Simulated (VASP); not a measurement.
# CaTiN2 (P1) in VASP: single point with r2SCAN

Aim: the single point of CaTiN2 with r2SCAN.

All numbers are computed with VASP 6.6.1; they aren't measurements. Logs are shortened: lines on timing, memory, paths and dates and some standing lists are left out, and cuts for length are marked.

### 1 The cell of the first run

The typed cell holds 8 atoms: a = 3.981 Å, b = 3.612 Å, c = 7.523 Å, α = 90.72°, β = 88.01°, γ = 90.47°.

### 2 Single point, r2SCAN

Contents of POSCAR:

```
CaTiN2
1.0
    3.9804860000     -0.0160630000      0.0684690000
   -0.0147460000      3.6119050000     -0.0225660000
    0.1311980000     -0.0471030000      7.5213850000
Ca Ti N
2 2 4
Direct
    0.1314080000      0.9776180000      0.8408470000
    0.5578300000      0.5196640000      0.1575330000
    0.1257290000      0.9890940000      0.4119730000
    0.5344110000      0.4783920000      0.6018000000
    0.5489850000      0.9277790000      0.4517170000
    0.1163920000      0.5174800000      0.5176480000
    0.1227100000      0.9918240000      0.1706670000
    0.6445450000      0.4632510000      0.8437760000
```

Contents of INCAR.step1:

```
SYSTEM = CaTiN2
PREC     = Accurate       ! precision mode
ENCUT    = 520            ! plane-wave cutoff, eV
ISMEAR   = -5             ! smearing method
SIGMA    = 0.0103         ! smearing width, eV
LREAL    = .FALSE.        ! projectors in reciprocal space
LASPH    = .TRUE.         ! aspherical terms in the spheres
NELM     = 100            ! most SCF steps
LMAXMIX  = 4              ! l up to which the mixer works
NBANDS   = 42             ! bands
GGA      = PE             ! functional
ALGO     = Normal         ! electronic algorithm
EDIFF    = 1E-4           ! SCF threshold, eV
LWAVE    = .TRUE.         ! write WAVECAR
LCHARG   = .FALSE.        ! write CHGCAR
```

Contents of INCAR.step2:

```
SYSTEM = CaTiN2
PREC     = Accurate       ! precision mode
ENCUT    = 520            ! plane-wave cutoff, eV
EDIFF    = 1E-6           ! SCF threshold, eV
ISMEAR   = 0              ! smearing method
SIGMA    = 0.0103         ! smearing width, eV
LREAL    = .FALSE.        ! projectors in reciprocal space
LASPH    = .TRUE.         ! aspherical terms in the spheres
NELM     = 100            ! most SCF steps
ALGO     = Normal         ! electronic algorithm
ISIF     = 2              ! what is computed and relaxed
LWAVE    = .FALSE.        ! write WAVECAR
LCHARG   = .FALSE.        ! write CHGCAR
LMAXMIX  = 4              ! l up to which the mixer works
METAGGA  = R2SCAN         ! meta-GGA
LMIXTAU  = .TRUE.       
LORBIT   = 10             ! projections on sites
NBANDS   = 42             ! bands
ISTART   = 1
```

Contents of KPOINTS:

```
Automatic mesh
0
Gamma
  5 5 3
  0 0.5 0
```

Potentials or basis: VASP PAW PBE potentials, release 64 (Ca_sv, Ti_sv, N).

Run with:

```sh
$ cat potpaw_PBE.64/Ca_sv/POTCAR potpaw_PBE.64/Ti_sv/POTCAR potpaw_PBE.64/N/POTCAR > POTCAR
$ cp INCAR.step1 INCAR
$ mpirun -np 1 vasp_std > vasp.out
$ cp INCAR.step2 INCAR
$ mpirun -np 1 vasp_std > vasp.out
```

OUTCAR:

```text
SYSTEM = CaTiN2
   PREC = Accurate
   ENCUT = 520
   EDIFF = 1E-6
   ISMEAR = 0
   LREAL = .FALSE.
   LASPH = .TRUE.
   NELM = 100
   ISIF = 2
   METAGGA = R2SCAN
   LORBIT = 10
   ISTART = 1

 ion  position               nearest neighbor table
   1  0.131  0.978  0.841-   4 2.97   4 2.99
   2  0.558  0.520  0.158-   8 2.38   7 2.44   3 3.04
   3  0.126  0.989  0.412-   5 1.74   7 1.82   6 1.89   6 2.06   5 2.31   4 2.80   4 2.89   2 3.04

   4  0.534  0.478  0.602-   6 1.81   8 1.89   5 1.99   5 2.27   3 2.80   3 2.89   1 2.97   1 2.99

   5  0.549  0.928  0.452-   3 1.74   4 1.99   4 2.27   3 2.31
   6  0.116  0.517  0.518-   4 1.81   3 1.89   3 2.06
   7  0.123  0.992  0.171-   3 1.82   2 2.44
   8  0.645  0.463  0.844-   4 1.89   2 2.38

  LATTYP: Found a triclinic cell.
 ALAT       =     7.5226766464
 B/A-ratio  =     0.5292141910
 C/A-ratio  =     0.4801489898
 COS(alpha) =     0.0082240017
 COS(beta)  =     0.0125789198
 COS(gamma) =     0.0346584059

  Lattice vectors:

 A1 = (  -0.1311980000,   0.0471030000,  -7.5213850000)
 A2 = (  -3.9804860000,   0.0160630000,  -0.0684690000)
 A3 = (  -0.0147460000,   3.6119050000,  -0.0225660000)

Analysis of symmetry for initial positions (statically):
=====================================================================
 Subroutine PRICEL returns:
 Original cell was already a primitive cell.

 Routine SETGRP: Setting up the symmetry group for a
 triclinic supercell.

 Subroutine GETGRP returns: Found  1 space group operations
 (whereof  1 operations were pure point group operations)
 out of a pool of  2 trial point group operations.

The static configuration has the point symmetry C_1 .

Analysis of symmetry for dynamics (positions and initial velocities):
=====================================================================
 Subroutine PRICEL returns:
 Original cell was already a primitive cell.

 Routine SETGRP: Setting up the symmetry group for a
 triclinic supercell.

 Subroutine GETGRP returns: Found  1 space group operations
 (whereof  1 operations were pure point group operations)
 out of a pool of  2 trial point group operations.

The dynamic configuration has the point symmetry C_1 .

 Subroutine INISYM returns: Found  1 space group operations
[... 122 lines left out ...]
   EMIN   =  10.00;   EMAX   =-10.00  energy-range for DOS
   EFERMI =   0.00;   METHOD = LEGACY
   ISMEAR =     0;   SIGMA  =   0.01  broadening in eV -4-tet -1-fermi 0-gaus
   EFERMI_NEDOS =   21; number of points for ismear=-14 and -15
   IALGO  =     38    algorithm
   IMIX   =      4    mixing-type and parameters
     AMIX     =   0.40;   BMIX     =  1.00
     AMIX_MAG =   1.60;   BMIX_MAG =  1.00
  volume/ion in A,a.u.               =      13.51        91.18
  Fermi-wavevector in a.u.,A,eV,Ry     =   1.374663  2.597736 25.710891  1.889697
  Thomas-Fermi vector in A             =   2.500069
   LORBIT       =     10    0 simple, 1 ext, 2 COOP (PROOUT), +10 PAW based schemes
   METAGGA = R2SCAN    functional components
   LHFCALC =     F    Hartree Fock is set to
   AEXX    =    0.0000 exact exchange contribution
   IVDW    =     0    specifies the selected vdW correction
   LEPSILON=     F    determine dielectric tensor
   LRPA    =     F    only Hartree local field effects (RPA)
 non-spin polarized calculation
 Gauss-broadening in eV      SIGMA  =   0.01
  energy-cutoff  :      520.00
  volume of cell :      108.10
 maximum number of plane-waves:      2924
 NGX is ok and might be reduce to    30
   NGX = 15   NGY = 13   NGZ = 27

 number of electron      64.0000001 magnetization

 Free energy of the ion-electron system (eV)
  ---------------------------------------------------
  ext. energy  EPLUGINS =         0.00000000
  ---------------------------------------------------
  free energy    TOTEN  =       -87.05072835 eV

  energy without entropy =      -87.05072835  energy(sigma->0) =      -87.05072835

 E-fermi :   4.8038     XC(G=0): -11.3735

 val. band max:        4.6739092836   @ k =  -0.0000   0.1000   0.0000
 cond. band min:       6.5454080554   @ k =  -0.0000   0.1000   0.0000
 fundamental gap:      1.8714987717
 Fermi energy:         4.8037572040

 k-point     1 :      -0.0000    0.1000    0.0000
  band No.  band energies     occupation
      1     -53.8212      2.00000
      2     -53.0299      2.00000
      3     -36.5700      2.00000
      4     -35.8307      2.00000
      5     -29.2027      2.00000
      6     -29.1524      2.00000
[... 1069 lines left out ...]
     41      10.6265      0.00000
     42      11.0115      0.00000

 [... further k-points ...]

------------------------ aborting loop because EDIFF is reached ----------------------------------------

  FORCE on cell =-STRESS in cart. coord.  units (eV):
  Direction    XX          YY          ZZ          XY          YZ          ZX
  --------------------------------------------------------------------------------------
  -------------------------------------------------------------------------------------
  Total        9.2652952      3.4680021      1.9258694      1.2538050     -2.1946102     -1.3249158
  in kB      137.3262960     51.4012643     28.5444236     18.5833688    -32.5275866    -19.6373428
  external PRESSURE =      72.4239946 kB  Pullay stress =       0.0000000 kB

 VOLUME and BASIS-vectors are now :
 -----------------------------------------------------------------------------
  energy-cutoff  :      520.00
  volume of cell :      108.10
      direct lattice vectors                 reciprocal lattice vectors
     3.980486000 -0.016063000  0.068469000     0.251304929  0.000998632 -0.004377341
    -0.014746000  3.611905000 -0.022566000     0.001087821  0.276877366  0.001714981
     0.131198000 -0.047103000  7.521385000    -0.002284426  0.000821609  0.132999230

 POSITION                                       TOTAL-FORCE (eV/Angst)
 -----------------------------------------------------------------------------------
      0.61897      3.48935      6.31127        -1.178113      0.069626      1.666372
      2.23344      1.86060      1.21133         0.857366     -0.324728     -0.117335
      0.53993      3.55109      3.08490        -5.635951      1.501878     -2.259118
      2.19912      1.69098      4.55216         5.406229     -0.320878     -1.090521
      2.23081      3.32095      3.41419         5.979982      2.435603      2.214509
      0.52358      1.84284      3.88972        -3.848113     -3.576566      1.812808
      0.49621      3.57236      1.26967        -0.101002     -0.073124     -1.075583
      2.66947      1.62312      6.38004        -1.480399      0.288188     -1.151132
 -----------------------------------------------------------------------------------
    total drift:                               -0.002886     -0.001481      0.003933

  FREE ENERGIE OF THE ION-ELECTRON SYSTEM (eV)
  ---------------------------------------------------
  free  energy   TOTEN  =       -87.0507283523 eV

  energy  without entropy=      -87.0507283523  energy(sigma->0) =      -87.05072835

 total charge

# of ion       s       p       d       tot
------------------------------------------
    1        2.034   5.857   0.250   8.141
    2        2.033   5.864   0.262   8.159
    3        2.278   6.336   2.196  10.810
    4        2.235   6.271   2.029  10.535
    5        1.287   2.533   0.000   3.820
    6        1.285   2.556   0.000   3.841
    7        1.267   2.432   0.000   3.699
    8        1.265   2.405   0.000   3.669
--------------------------------------------------
tot         13.683  34.254   4.737  52.674
```

OUTCAR.step1:

```text
SYSTEM = CaTiN2
   PREC = Accurate
   ENCUT = 520
   ISMEAR = -5
   LREAL = .FALSE.
   LASPH = .TRUE.
[... 1334 lines left out ...]
      0.52358      1.84284      3.88972        -3.730523     -3.406977      1.677553
      0.49621      3.57236      1.26967        -0.065189     -0.089497     -1.194918
      2.66947      1.62312      6.38004        -1.353368      0.268462     -0.905403
 -----------------------------------------------------------------------------------
    total drift:                                0.000628      0.002656      0.000487

  FREE ENERGIE OF THE ION-ELECTRON SYSTEM (eV)
  ---------------------------------------------------
  free  energy   TOTEN  =       -61.5852032586 eV

  energy  without entropy=      -61.5852032586  energy(sigma->0) =      -61.58520326
```

OSZICAR.step1:

```text
N       E                     dE             d eps       ncg     rms          rms(c)
DAV:   1     0.837871063240E+03    0.83787E+03   -0.31828E+04  3192   0.169E+03
DAV:   2     0.553896401970E+02   -0.78248E+03   -0.74977E+03  3216   0.523E+02
DAV:   3    -0.691909366515E+02   -0.12458E+03   -0.12171E+03  4962   0.174E+02
DAV:   4    -0.781969643848E+02   -0.90060E+01   -0.89700E+01  4672   0.464E+01
DAV:   5    -0.787463455547E+02   -0.54938E+00   -0.54902E+00  5032   0.102E+01    0.366E+01
DAV:   6    -0.637752754462E+02    0.14971E+02   -0.13656E+02  4560   0.705E+01    0.193E+01
DAV:   7    -0.625257970299E+02    0.12495E+01   -0.53114E+01  4552   0.489E+01    0.125E+01
DAV:   8    -0.619283905950E+02    0.59741E+00   -0.63449E+00  4400   0.139E+01    0.772E+00
DAV:   9    -0.617052962211E+02    0.22309E+00   -0.36621E+00  4776   0.142E+01    0.363E+00
DAV:  10    -0.616011975080E+02    0.10410E+00   -0.79889E-01  4440   0.483E+00    0.190E+00
DAV:  11    -0.615844067520E+02    0.16791E-01   -0.13952E-01  4784   0.206E+00    0.741E-01
DAV:  12    -0.615877752281E+02   -0.33685E-02   -0.26767E-02  4768   0.144E+00    0.416E-01
DAV:  13    -0.615851890724E+02    0.25862E-02   -0.91395E-03  4672   0.799E-01    0.126E-01
DAV:  14    -0.615852318264E+02   -0.42754E-04   -0.11001E-03  4400   0.191E-01    0.696E-02
DAV:  15    -0.615852032586E+02    0.28568E-04   -0.16496E-04  3008   0.125E-01
   1 F= -.61585203E+02 E0= -.61585203E+02  d E =0.000000E+00
```

Run time: 9.9 min. Hardware: 1 thread of AMD EPYC 7R13 (Zen 3), shared host; peak memory 0.28 GiB.

Results:

| Property | Result |
| --- | --- |
| Free energy | -87.0507 eV |
| Pressure | 7.2 GPa |
| Largest force | 6.826 eV/Å |
| Band gap on the k mesh | 1.87 eV, direct |
| Valence electrons inside the program's atomic spheres | Ca 8.14, 8.16; Ti 10.81, 10.54; N 3.82, 3.84, 3.70, 3.67 |

Forces on the atoms (eV/Å):
```
Ca  -1.178  0.070  1.666
Ca   0.857 -0.325 -0.117
Ti  -5.636  1.502 -2.259
Ti   5.406 -0.321 -1.091
N    5.980  2.436  2.215
N   -3.848 -3.577  1.813
N   -0.101 -0.073 -1.076
N   -1.480  0.288 -1.151
```

Stress tensor (GPa, compression positive):
```
13.73  1.86 -1.96
 1.86  5.14 -3.25
-1.96 -3.25  2.85
```

Caveat: the PAW data sets were made with another functional, which shifts forces and pressure a little. r2SCAN opens gaps a little over a GGA but as a rule still falls short of measured ones.
